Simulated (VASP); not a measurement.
# TiNb (Cmmm) in VASP: a series of runs, part 2 of 2

VASP 6.6.1.

### 4 Single point, r2SCAN

This run uses another cell than the first one, of 17.50 Å³/atom.

The input, POSCAR:

```
TiNb
1.0
   -1.6286220805      1.6286220805      1.6323662866
    1.6286220805     -1.6286220805      1.6323662866
    3.2915507880      3.2915507880      0.0000000000
Nb Ti
1 1
Direct
    0.0000000000      0.0000000000      0.0000000000
    0.5000000000      0.5000000000      0.5000000000
```

The input, INCAR.step1:

```
ALGO     = Normal         # electronic algorithm
EDIFF    = 1E-5           # SCF threshold, eV
ENCUT    = 550            # plane-wave cutoff, eV
GGA      = PE             # functional
GGA_COMPAT= False        
ISMEAR   = 0              # smearing method
LASPH    = True           # aspherical terms in the spheres
LCHARG   = False          # write CHGCAR
LREAL    = False          # projectors in reciprocal space
LWAVE    = True           # write WAVECAR
NBANDS   = 20             # bands
NELM     = 120            # most SCF steps
PREC     = Accurate       # precision mode
SIGMA    = 0.1            # smearing width, eV
```

The input, INCAR.step2:

```
ALGO     = Normal         # electronic algorithm
EDIFF    = 1E-6           # SCF threshold, eV
ENCUT    = 550            # plane-wave cutoff, eV
GGA_COMPAT= False        
ISIF     = 2              # what is computed and relaxed
ISMEAR   = 0              # smearing method
ISTART   = 1            
LASPH    = True           # aspherical terms in the spheres
LCHARG   = True           # write CHGCAR
LELF     = True           # ELF
LMIXTAU  = True         
LREAL    = False          # projectors in reciprocal space
LVHAR    = True         
LWAVE    = False          # write WAVECAR
METAGGA  = R2SCAN         # meta-GGA
NBANDS   = 20             # bands
NELM     = 120            # most SCF steps
PREC     = Accurate       # precision mode
SIGMA    = 0.1            # smearing width, eV
```

The input, KPOINTS:

```
k-points
0
Gamma
  16 16 10
```

Potentials or basis: VASP PAW PBE potentials, release 64 (Nb_sv, Ti_sv).

Started as:

```
$ cat potpaw_PBE.64/Nb_sv/POTCAR potpaw_PBE.64/Ti_sv/POTCAR > POTCAR
$ cp INCAR.step1 INCAR
$ mpirun -np 1 vasp_std > vasp.out
$ cp INCAR.step2 INCAR
$ mpirun -np 1 vasp_std > vasp.out
```

OUTCAR:

```text
EDIFF = 1E-6
   ENCUT = 550
   ISIF = 2
   ISMEAR = 0
   ISTART = 1
   LASPH = True
   LREAL = False
   METAGGA = R2SCAN
   NELM = 120
   PREC = Accurate

 ion  position               nearest neighbor table
   1  0.000  0.000  0.000-   2 2.84   2 2.84   2 2.84   2 2.84
   2  0.500  0.500  0.500-   1 2.84   1 2.84   1 2.84   1 2.84

  LATTYP: Found a base centered orthorhombic cell.
 ALAT       =     3.2647325732
 B/A-ratio  =     1.4109697395
 C/A-ratio  =     1.4258306496

  Lattice vectors:

 A1 = (  -1.6286220805,   1.6286220805,   1.6323662866)
 A2 = (   1.6286220805,  -1.6286220805,   1.6323662866)
 A3 = (   3.2915507880,   3.2915507880,   0.0000000000)

Analysis of symmetry for initial positions (statically):
=====================================================================
 Subroutine PRICEL returns:
 Original cell was already a primitive cell.

 Routine SETGRP: Setting up the symmetry group for a
 base centered orthorhombic supercell.

[... 161 lines left out ...]
  ext. energy  EPLUGINS =         0.00000000
  ---------------------------------------------------
  free energy    TOTEN  =       -37.70287915 eV

  energy without entropy =      -37.68671753  energy(sigma->0) =      -37.69479834

 E-fermi :   9.8026     XC(G=0): -13.0905

 val. band max:        9.8014677540   @ k =   0.3125   0.2500   0.4000
 cond. band min:       9.8061664754   @ k =  -0.3125   0.3125   0.2000
 fundamental gap:      0.0046987214
 Fermi energy:         9.8026046048

 k-point     1 :       0.0000    0.0000    0.0000
  band No.  band energies     occupation
      1     -49.0622      2.00000
      2     -46.2055      2.00000
      3     -24.3432      2.00000
      4     -24.0493      2.00000
      5     -23.9586      2.00000
      6     -21.5297      2.00000
[... 541 lines left out ...]
     19      14.4388      0.00000
     20      15.2210      0.00000

 [... further k-points ...]

------------------------ aborting loop because EDIFF is reached ----------------------------------------

  FORCE on cell =-STRESS in cart. coord.  units (eV):
  Direction    XX          YY          ZZ          XY          YZ          ZX
  --------------------------------------------------------------------------------------
  -------------------------------------------------------------------------------------
  Total        0.0378792      0.0378792      0.0365019      0.0076300      0.0000000      0.0000000
  in kB        1.7338566      1.7338566      1.6708122      0.3492484      0.0000000      0.0000000
  external PRESSURE =       1.7128418 kB  Pullay stress =       0.0000000 kB

 VOLUME and BASIS-vectors are now :
 -----------------------------------------------------------------------------
  energy-cutoff  :      550.00
  volume of cell :       35.00
      direct lattice vectors                 reciprocal lattice vectors
    -1.628622081  1.628622081  1.632366287    -0.153503998  0.153503998  0.306303802
     1.628622081 -1.628622081  1.632366287     0.153503998 -0.153503998  0.306303802
     3.291550788  3.291550788  0.000000000     0.151904082  0.151904082  0.000000000

 POSITION                                       TOTAL-FORCE (eV/Angst)
 -----------------------------------------------------------------------------------
      0.00000      0.00000      0.00000         0.000000      0.000000     -0.000000
      1.64578      1.64578      1.63237         0.000000      0.000000      0.000000
 -----------------------------------------------------------------------------------
    total drift:                               -0.000000     -0.000000      0.000000

  FREE ENERGIE OF THE ION-ELECTRON SYSTEM (eV)
  ---------------------------------------------------
  free  energy   TOTEN  =       -37.7028791492 eV

  energy  without entropy=      -37.6867175263  energy(sigma->0) =      -37.69479834
```

OSZICAR.step1:

```text
N       E                     dE             d eps       ncg     rms          rms(c)
DAV:   1     0.304526522853E+03    0.30453E+03   -0.13563E+04 17536   0.149E+03
DAV:   2     0.813460179368E+01   -0.29639E+03   -0.28907E+03 17900   0.493E+02
DAV:   3    -0.182908049417E+02   -0.26425E+02   -0.25473E+02 32648   0.123E+02
DAV:   4    -0.197070313831E+02   -0.14162E+01   -0.14037E+01 20756   0.248E+01
DAV:   5    -0.197825047470E+02   -0.75473E-01   -0.75413E-01 28128   0.529E+00    0.117E+01
DAV:   6    -0.201978437280E+02   -0.41534E+00   -0.31199E+01 20056   0.394E+01    0.112E+01
DAV:   7    -0.181580763358E+02    0.20398E+01   -0.22869E+01 22028   0.216E+01    0.386E+00
DAV:   8    -0.179630237678E+02    0.19505E+00   -0.14438E+00 19980   0.853E+00    0.127E+00
DAV:   9    -0.179795562617E+02   -0.16532E-01   -0.12532E-01 26044   0.260E+00    0.658E-01
DAV:  10    -0.179826240402E+02   -0.30678E-02   -0.10483E-02 21456   0.956E-01    0.123E-01
DAV:  11    -0.179823488808E+02    0.27516E-03   -0.15980E-03 27548   0.404E-01    0.142E-01
DAV:  12    -0.179823162848E+02    0.32596E-04   -0.13204E-04 20048   0.965E-02    0.820E-02
DAV:  13    -0.179822919499E+02    0.24335E-04   -0.85209E-05 19212   0.785E-02    0.190E-02
DAV:  14    -0.179822910799E+02    0.87003E-06   -0.12857E-05 10896   0.302E-02
   1 F= -.17982291E+02 E0= -.17973371E+02  d E =-.178406E-01
```

Run time: 32 min. Hardware: 1 thread of Oxide Virtual Turin-like, shared host; peak memory 0.4 GiB.

Results:

| Quantity | Value |
| --- | --- |
| Free energy | -37.7029 eV |
| Pressure | 0.2 GPa |
| Band gap on the k mesh | zero (an odd number of electrons rules out a gap without spin polarisation) |

Caveat: the PAW data sets were made with another functional, which shifts forces and pressure a little.
